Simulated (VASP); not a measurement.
# BiAuS3 (Pm-3m) in VASP: further runs

BiAuS3 is run at these levels: PBE; tasks: single point.

All numbers are computed with VASP 6.6.1; they aren't measurements. Logs are shortened: lines on timing, memory, paths and dates and some standing lists are left out, and cuts for length are marked.

## (1) The cell of the first run

It takes space group Pm-3m (No. 221, cubic). Conventional cell: a = 5.740 Å, b = 5.740 Å, c = 5.740 Å, α = 90.00°, β = 90.00°, γ = 90.00°. Within 5.3 Å of Au (site symmetry m-3m) lie 12 S at 4.06 Å and 8 Bi at 4.97 Å. Bi (site symmetry m-3m) has 6 S at 2.87 Å within 3.8 Å. S (site symmetry 4/mmm) has 2 Bi at 2.87 Å within 3.8 Å.

## (2) Single point, PBE

File INCAR:

```
PREC = Accurate
ENCUT = 500
EDIFF = 1E-6
ISMEAR = 0
SIGMA = 0.05
LREAL = F
LASPH = T
NELM = 120
ALGO = Normal
ISIF = 2
LWAVE = F
LCHARG = F
GGA = PE
NBANDS = 30
GGA_COMPAT = F
```

File KPOINTS:

```
regular mesh
0
Gamma
  4 4 4
```

File POSCAR:

```
BiAuS3
1.0
    5.7400000000      0.0000000000      0.0000000000
    0.0000000000      5.7400000000      0.0000000000
    0.0000000000      0.0000000000      5.7400000000
Au Bi S
1 1 3
Direct
    0.0000000000      0.0000000000      0.0000000000
    0.5000000000      0.5000000000      0.5000000000
    0.5000000000      0.5000000000      0.0000000000
    0.5000000000      0.0000000000      0.5000000000
    0.0000000000      0.5000000000      0.5000000000
```

Potentials or basis: VASP PAW PBE potentials, release 64 (Au, Bi_d, S).

The run is started by

```bash
> cat potpaw_PBE.64/Au/POTCAR potpaw_PBE.64/Bi_d/POTCAR potpaw_PBE.64/S/POTCAR > POTCAR
> mpirun -np 1 vasp_std > vasp.out
```

OUTCAR:

```text
PREC = Accurate
   ENCUT = 500
   EDIFF = 1E-6
   ISMEAR = 0
   LREAL = F
   LASPH = T
   NELM = 120
   ISIF = 2
   GGA = PE

 ion  position               nearest neighbor table
   1  0.000  0.000  0.000-
   2  0.500  0.500  0.500-   3 2.87   4 2.87   5 2.87   3 2.87   4 2.87   5 2.87
   3  0.500  0.500  0.000-   2 2.87   2 2.87
   4  0.500  0.000  0.500-   2 2.87   2 2.87
   5  0.000  0.500  0.500-   2 2.87   2 2.87

  LATTYP: Found a simple cubic cell.
 ALAT       =     5.7400000000

  Lattice vectors:

 A1 = (   5.7400000000,   0.0000000000,   0.0000000000)
 A2 = (   0.0000000000,   5.7400000000,   0.0000000000)
 A3 = (   0.0000000000,   0.0000000000,   5.7400000000)

Analysis of symmetry for initial positions (statically):
=====================================================================
 Subroutine PRICEL returns:
 Original cell was already a primitive cell.

 Routine SETGRP: Setting up the symmetry group for a
 simple cubic supercell.

 Subroutine GETGRP returns: Found 48 space group operations
 (whereof 48 operations were pure point group operations)
 out of a pool of 48 trial point group operations.

The static configuration has the point symmetry O_h .

Analysis of symmetry for dynamics (positions and initial velocities):
=====================================================================
 Subroutine PRICEL returns:
 Original cell was already a primitive cell.

 Routine SETGRP: Setting up the symmetry group for a
 simple cubic supercell.

 Subroutine GETGRP returns: Found 48 space group operations
 (whereof 48 operations were pure point group operations)
 out of a pool of 48 trial point group operations.

The dynamic configuration has the point symmetry O_h .

 Subroutine INISYM returns: Found 48 space group operations
 (whereof 48 operations are pure point group operations),
 and found     1 'primitive' translations

----------------------------------------------------------------------------------------

                                     Primitive cell

  volume of cell :     189.1192

  direct lattice vectors                    reciprocal lattice vectors
     5.740000000  0.000000000  0.000000000     0.174216028  0.000000000  0.000000000
     0.000000000  5.740000000  0.000000000     0.000000000  0.174216028  0.000000000
     0.000000000  0.000000000  5.740000000     0.000000000  0.000000000  0.174216028

  length of vectors
     5.740000000  5.740000000  5.740000000     0.174216028  0.174216028  0.174216028

  position of ions in fractional coordinates (direct lattice)
     0.000000000  0.000000000  0.000000000
     0.500000000  0.500000000  0.500000000
     0.500000000  0.500000000  0.000000000
     0.500000000  0.000000000  0.500000000
     0.000000000  0.500000000  0.500000000

  ion indices of the primitive-cell ions
   primitive index   ion index
                 1           1
                 2           2
                 3           3
                 4           4
                 5           5

----------------------------------------------------------------------------------------

 KPOINTS: regular mesh

Automatic generation of k-mesh.
 Grid dimensions read from file:
 generate k-points for:    4    4    4

 Generating k-lattice:

  Cartesian coordinates                     Fractional coordinates (reciprocal lattice)
     0.043554007  0.000000000  0.000000000     0.250000000  0.000000000  0.000000000
     0.000000000  0.043554007  0.000000000     0.000000000  0.250000000  0.000000000
     0.000000000  0.000000000  0.043554007     0.000000000  0.000000000  0.250000000

  Length of vectors
     0.043554007  0.043554007  0.043554007

  Shift w.r.t. Gamma in fractional coordinates (k-lattice)
     0.000000000  0.000000000  0.000000000

 Subroutine IBZKPT returns following result:
 ===========================================

 Found     10 irreducible k-points:

 Following reciprocal coordinates:
            Coordinates               Weight
  0.000000  0.000000  0.000000      1.000000
  0.250000  0.000000  0.000000      6.000000
  0.500000  0.000000  0.000000      3.000000
  0.250000  0.250000  0.000000     12.000000
  0.500000  0.250000  0.000000     12.000000
  0.500000  0.500000  0.000000      3.000000
  0.250000  0.250000  0.250000      8.000000
  0.500000  0.250000  0.250000     12.000000
  0.500000  0.500000  0.250000      6.000000
  0.500000  0.500000  0.500000      1.000000
   k-points           NKPTS =     10   k-points in BZ     NKDIM =     10   number of bands    NBANDS=     30
   number of dos      NEDOS =    301   number of ions     NIONS =      5
   total plane-waves  NPLWV =  74088
   dimension x,y,z NGX =    42 NGY =   42 NGZ =   42
   dimension x,y,z NGXF=    84 NGYF=   84 NGZF=   84
   ions per type =               1   1   3
   NGX,Y,Z   is equivalent  to a cutoff of  12.16, 12.16, 12.16 a.u.
   NGXF,Y,Z  is equivalent  to a cutoff of  24.33, 24.33, 24.33 a.u.
 SYSTEM =  unknown system
   PREC   = accura    normal or accurate (medium, high low for compatibility)
   ISTART =      0    job   : 0-new  1-cont  2-samecut
   ICHARG =      2    charge: 1-file 2-atom 10-const
   ISPIN  =      1    spin polarized calculation?
   LNONCOLLINEAR =      F non collinear calculations
   LSORBIT =      F    spin-orbit coupling
   LASPH  =      T    aspherical Exc in radial PAW
   ENCUT  =  500.0 eV  36.75 Ry    6.06 a.u.  10.47 10.47 10.47*2*pi/ulx,y,z
   NELM   =    120;   NELMIN=  2; NELMDL= -5     # of ELM steps
   EDIFF  = 0.1E-05   stopping-criterion for ELM
   LREAL  =      F    real-space projection
   EDIFFG = 0.1E-04   stopping-criterion for IOM
   NSW    =      0    number of steps for IOM
   IBRION =     -1    ionic relax: 0-MD 1-quasi-New 2-CG
   NFREE  =      0    steps in history (QN), initial steepest desc. (CG)
   ISIF   =      2    stress and relaxation
   ISYM   =      2    0-nonsym 1-usesym 2-fastsym
   POTIM  = 0.5000    time-step for ionic-motion
   TEBEG  =    0.0;   TEEND  =   0.0 temperature during run
   PSTRESS=    0.0 pullay stress
   NELECT =      44.0000    total number of electrons
   NUPDOWN=      -1.0000    fix difference up-down
   EMIN   =  10.00;   EMAX   =-10.00  energy-range for DOS
   EFERMI =   0.00;   METHOD = LEGACY
   ISMEAR =     0;   SIGMA  =   0.05  broadening in eV -4-tet -1-fermi 0-gaus
   EFERMI_NEDOS =   21; number of points for ismear=-14 and -15
   IALGO  =     38    algorithm
   IMIX   =      4    mixing-type and parameters
     AMIX     =   0.40;   BMIX     =  1.00
     AMIX_MAG =   1.60;   BMIX_MAG =  1.00
  volume/ion in A,a.u.               =      37.82       255.25
  Fermi-wavevector in a.u.,A,eV,Ry     =   1.006886  1.902739 13.793863  1.013820
  Thomas-Fermi vector in A             =   2.139657
   LORBIT       =      0    0 simple, 1 ext, 2 COOP (PROOUT), +10 PAW based schemes
   GGA     = PE    functional components
   LHFCALC =     F    Hartree Fock is set to
   AEXX    =    0.0000 exact exchange contribution
   IVDW    =     0    specifies the selected vdW correction
   LEPSILON=     F    determine dielectric tensor
   LRPA    =     F    only Hartree local field effects (RPA)
 non-spin polarized calculation
 Gauss-broadening in eV      SIGMA  =   0.05
  energy-cutoff  :      500.00
  volume of cell :      189.12
 maximum number of plane-waves:      4828
 NGX is ok and might be reduce to    42
   NGX = 21   NGY = 21   NGZ = 21

 number of electron      43.9999976 magnetization

 Free energy of the ion-electron system (eV)
  ---------------------------------------------------
  ext. energy  EPLUGINS =         0.00000000
  ---------------------------------------------------
  free energy    TOTEN  =       -13.77849311 eV

  energy without entropy =      -13.75456326  energy(sigma->0) =      -13.76652819

 E-fermi :   0.2587     XC(G=0):  -7.6799

 val. band max:        0.2576257732   @ k =   0.5000   0.5000   0.5000
 cond. band min:       0.2707400432   @ k =   0.5000   0.2500   0.2500
 fundamental gap:      0.0131142700
 Fermi energy:         0.2586836808

 k-point     1 :       0.0000    0.0000    0.0000
  band No.  band energies     occupation
      1     -22.4138      2.00000
      2     -22.4138      2.00000
      3     -22.3949      2.00000
      4     -22.3949      2.00000
      5     -22.3949      2.00000
      6     -12.0331      2.00000
[... 22 lines left out ...]
     29       7.2643      0.00000
     30       7.2646      0.00000

 k-point     2 :       0.2500    0.0000    0.0000
  band No.  band energies     occupation
      1     -22.4138      2.00000
      2     -22.4121      2.00000
      3     -22.3950      2.00000
      4     -22.3950      2.00000
      5     -22.3949      2.00000
      6     -11.9030      2.00000
[... 22 lines left out ...]
     29       6.7531      0.00000
     30       6.7531      0.00000

 k-point     3 :       0.5000    0.0000    0.0000
  band No.  band energies     occupation
      1     -22.4138      2.00000
      2     -22.4104      2.00000
      3     -22.3950      2.00000
      4     -22.3950      2.00000
      5     -22.3949      2.00000
      6     -11.7298      2.00000
[... 22 lines left out ...]
     29       6.4657      0.00000
     30       6.4657      0.00000

 k-point     4 :       0.2500    0.2500    0.0000
  band No.  band energies     occupation
      1     -22.4129      2.00000
      2     -22.4113      2.00000
      3     -22.3950      2.00000
      4     -22.3950      2.00000
      5     -22.3950      2.00000
      6     -11.7627      2.00000
[... 22 lines left out ...]
     29       6.3107      0.00000
     30       6.4637      0.00000

 k-point     5 :       0.5000    0.2500    0.0000
  band No.  band energies     occupation
      1     -22.4127      2.00000
      2     -22.4098      2.00000
      3     -22.3951      2.00000
      4     -22.3950      2.00000
      5     -22.3950      2.00000
      6     -11.5684      2.00000
[... 22 lines left out ...]
     29       6.1664      0.00000
     30       6.1892      0.00000

 k-point     6 :       0.5000    0.5000    0.0000
  band No.  band energies     occupation
      1     -22.4121      2.00000
      2     -22.4087      2.00000
      3     -22.3952      2.00000
      4     -22.3950      2.00000
      5     -22.3950      2.00000
      6     -11.3214      2.00000
[... 22 lines left out ...]
     29       5.9359      0.00000
     30       5.9403      0.00000

 k-point     7 :       0.2500    0.2500    0.2500
  band No.  band energies     occupation
      1     -22.4113      2.00000
      2     -22.4113      2.00000
      3     -22.3950      2.00000
      4     -22.3950      2.00000
      5     -22.3950      2.00000
      6     -11.6108      2.00000
[... 22 lines left out ...]
     29       6.5089      0.00000
     30       6.5089      0.00000

 k-point     8 :       0.5000    0.2500    0.2500
  band No.  band energies     occupation
      1     -22.4113      2.00000
      2     -22.4096      2.00000
      3     -22.3951      2.00000
      4     -22.3951      2.00000
      5     -22.3950      2.00000
      6     -11.3909      2.00000
[... 22 lines left out ...]
     29       5.9121      0.00000
     30       6.6873      0.00000

 k-point     9 :       0.5000    0.5000    0.2500
  band No.  band energies     occupation
      1     -22.4104      2.00000
      2     -22.4087      2.00000
      3     -22.3952      2.00000
      4     -22.3951      2.00000
      5     -22.3951      2.00000
      6     -11.0973      2.00000
[... 22 lines left out ...]
     29       6.3063      0.00000
     30       6.3938      0.00000

 k-point    10 :       0.5000    0.5000    0.5000
  band No.  band energies     occupation
      1     -22.4087      2.00000
      2     -22.4087      2.00000
      3     -22.3952      2.00000
      4     -22.3952      2.00000
      5     -22.3952      2.00000
      6     -10.6027      2.00000
[... 22 lines left out ...]
     29       6.8508      0.00000
     30       6.8508      0.00000

------------------------ aborting loop because EDIFF is reached ----------------------------------------

  FORCE on cell =-STRESS in cart. coord.  units (eV):
  Direction    XX          YY          ZZ          XY          YZ          ZX
  --------------------------------------------------------------------------------------
  -------------------------------------------------------------------------------------
  Total       -6.4877933     -6.4877933     -6.4877933     -0.0000000     -0.0000000      0.0000000
  in kB      -54.9631871    -54.9631871    -54.9631871     -0.0000000     -0.0000000      0.0000000
  external PRESSURE =     -54.9631871 kB  Pullay stress =       0.0000000 kB

 VOLUME and BASIS-vectors are now :
 -----------------------------------------------------------------------------
  energy-cutoff  :      500.00
  volume of cell :      189.12
      direct lattice vectors                 reciprocal lattice vectors
     5.740000000  0.000000000  0.000000000     0.174216028  0.000000000  0.000000000
     0.000000000  5.740000000  0.000000000     0.000000000  0.174216028  0.000000000
     0.000000000  0.000000000  5.740000000     0.000000000  0.000000000  0.174216028

 POSITION                                       TOTAL-FORCE (eV/Angst)
 -----------------------------------------------------------------------------------
      0.00000      0.00000      0.00000         0.000000      0.000000      0.000000
      2.87000      2.87000      2.87000         0.000000      0.000000      0.000000
      2.87000      2.87000      0.00000         0.000000      0.000000      0.000000
      2.87000      0.00000      2.87000         0.000000      0.000000      0.000000
      0.00000      2.87000      2.87000         0.000000      0.000000      0.000000
 -----------------------------------------------------------------------------------
    total drift:                                0.000000     -0.000000     -0.000000

  FREE ENERGIE OF THE ION-ELECTRON SYSTEM (eV)
  ---------------------------------------------------
  free  energy   TOTEN  =       -13.7784931069 eV

  energy  without entropy=      -13.7545632644  energy(sigma->0) =      -13.76652819
```

Run time: 51 s. Hardware: 1 thread of Intel Xeon 8481C, shared host; peak memory 0.28 GiB.

What came out:

```
Free energy            : -13.7785 eV
Pressure               : -5.5 GPa
Band gap on the k mesh : zero (bands 22 and 23 overlap by 0.55 eV)
```

Caveat: the cell stands under tension; spin-orbit coupling is left out, which moves the levels of the heavy elements.

## (3) Single point, PBE

This run uses another cell than the first one, of 28.88 Å³/atom.

File INCAR:

```
ALGO = Normal
EDIFF = 1E-6
ENCUT = 500
GGA = PE
GGA_COMPAT = F
ISIF = 2
ISMEAR = 0
LASPH = T
LCHARG = F
LREAL = F
LWAVE = F
NBANDS = 30
NELM = 120
PREC = Accurate
SIGMA = 0.05
```

File KPOINTS:

```
k-points
0
Gamma
  4 4 4
```

Changes to POSCAR since step 2:

```diff
@@ -2,5 +2,5 @@
 1.0
-    5.7400000000      0.0000000000      0.0000000000
-    0.0000000000      5.7400000000      0.0000000000
-    0.0000000000      0.0000000000      5.7400000000
+    5.2464477352      0.0000000000      0.0000000000
+    0.0000000000      5.2464477352      0.0000000000
+    0.0000000000      0.0000000000      5.2464477352
 Au Bi S
```

Potentials or basis: VASP PAW PBE potentials, release 64 (Au, Bi_d, S).

The run is started by

```bash
> cat potpaw_PBE.64/Au/POTCAR potpaw_PBE.64/Bi_d/POTCAR potpaw_PBE.64/S/POTCAR > POTCAR
> mpirun -np 1 vasp_std > vasp.out
```

Wall time 50 s (1 thread of Intel Xeon (Emerald Rapids), shared host); peak memory 0.26 GiB.

Results (log left out):

```yaml
Free_energy: -14.9313 eV
Pressure: -1.8 GPa
Band_gap_on_the_k_mesh: zero (bands 22 and 23 overlap by 0.95 eV)
```

Levels at points of the mesh, in eV from the Fermi level:
```
           k point  band 18  band 19  band 20  band 21  band 22  band 23  band 24  band 25  band 26  band 27
(0.00, 0.00, 0.00)    -0.64    -0.64    -0.64    -0.55    -0.55    -0.55    -0.18     6.66     6.66     6.66
(0.50, 0.00, 0.00)    -1.03    -1.03    -0.36    -0.23    -0.23     0.00     0.94     3.45     4.79     6.54
(0.50, 0.50, 0.00)    -1.38    -1.07    -0.46    -0.46     0.40     1.10     1.26     2.38     2.38     5.57
(0.50, 0.50, 0.50)    -1.06    -1.06    -0.10     0.34     0.34     0.34     1.66     1.66     1.66     2.11
```

Caveat: spin-orbit coupling is left out, which moves the levels of the heavy elements.

## (4) Single point, PBE

This run uses another cell than the first one, of 27.57 Å³/atom.

File INCAR:

```
SYSTEM = BiAuS3
PREC = Accurate ; ENCUT = 500
EDIFF = 1E-6 ; ISMEAR = 0
SIGMA = 0.05 ; LREAL = .False.
LASPH = .True. ; NELM = 120
ALGO = Normal ; ISIF = 2
LWAVE = .False. ; LCHARG = .False.
GGA = PE ; NBANDS = 30
GGA_COMPAT = .False.
```

File KPOINTS:

```
Automatic mesh
0
Gamma
  4 4 4
  0 0 0
```

Changes to POSCAR since step 3:

```diff
@@ -2,5 +2,5 @@
 1.0
-    5.2464477352      0.0000000000      0.0000000000
-    0.0000000000      5.2464477352      0.0000000000
-    0.0000000000      0.0000000000      5.2464477352
+    5.1659836017      0.0000000000      0.0000000000
+    0.0000000000      5.1659836017      0.0000000000
+    0.0000000000      0.0000000000      5.1659836017
 Au Bi S
```

The run is started by

```bash
> cat potpaw_PBE.64/Au/POTCAR potpaw_PBE.64/Bi_d/POTCAR potpaw_PBE.64/S/POTCAR > POTCAR
> mpirun -np 1 vasp_std > vasp.out
```

It took 40 s on 1 thread of Intel Xeon 8481C, shared host; peak memory 0.26 GiB.

Results (log left out):

| Item | Value |
| --- | --- |
| Free energy | -14.9722 eV |
| Pressure | -0.1 GPa |
| Band gap on the k mesh | zero (bands 22 and 23 overlap by 1.04 eV) |

Levels at points of the mesh, in eV from the Fermi level:
| k point | band 18 | band 19 | band 20 | band 21 | band 22 | band 23 | band 24 | band 25 | band 26 | band 27 |
| --- | --- | --- | --- | --- | --- | --- | --- | --- | --- | --- |
| (0.00, 0.00, 0.00) | -0.70 | -0.70 | -0.70 | -0.61 | -0.61 | -0.61 | -0.18 | 6.62 | 6.62 | 6.62 |
| (0.50, 0.00, 0.00) | -1.13 | -1.13 | -0.37 | -0.24 | -0.24 | 0.11 | 0.99 | 3.67 | 4.80 | 6.59 |
| (0.50, 0.50, 0.00) | -1.40 | -1.09 | -0.46 | -0.46 | 0.43 | 1.33 | 1.34 | 2.50 | 2.50 | 5.52 |
| (0.50, 0.50, 0.50) | -1.07 | -1.07 | -0.14 | 0.35 | 0.35 | 0.35 | 1.76 | 1.76 | 1.76 | 2.46 |

Caveat: spin-orbit coupling is left out, which moves the levels of the heavy elements.

## (5) The runs side by side

```csv
cell,gap on the mesh (eV),pressure (GPa)
"a = 5.740 Å, 5 atoms",none,-5.5
"a = 5.246 Å, 5 atoms",none,-1.8
"a = 5.166 Å, 5 atoms",none,-0.1
```

Alike in all rows: task single point; level PBE; potentials or basis VASP PAW PBE potentials, release 64 (Au, Bi_d, S); no spin polarisation; k mesh 4 × 4 × 4; cutoff (eV) 500; smearing gaussian 0.05 eV.

Caveats: spin-orbit coupling is left out, which moves the levels of the heavy elements; the cell stands under tension (at least some runs).

Absolute energies hang on the potentials; compare differences alone.

The gap in the log of VASP goes by the Fermi energy; the results here count the filled bands.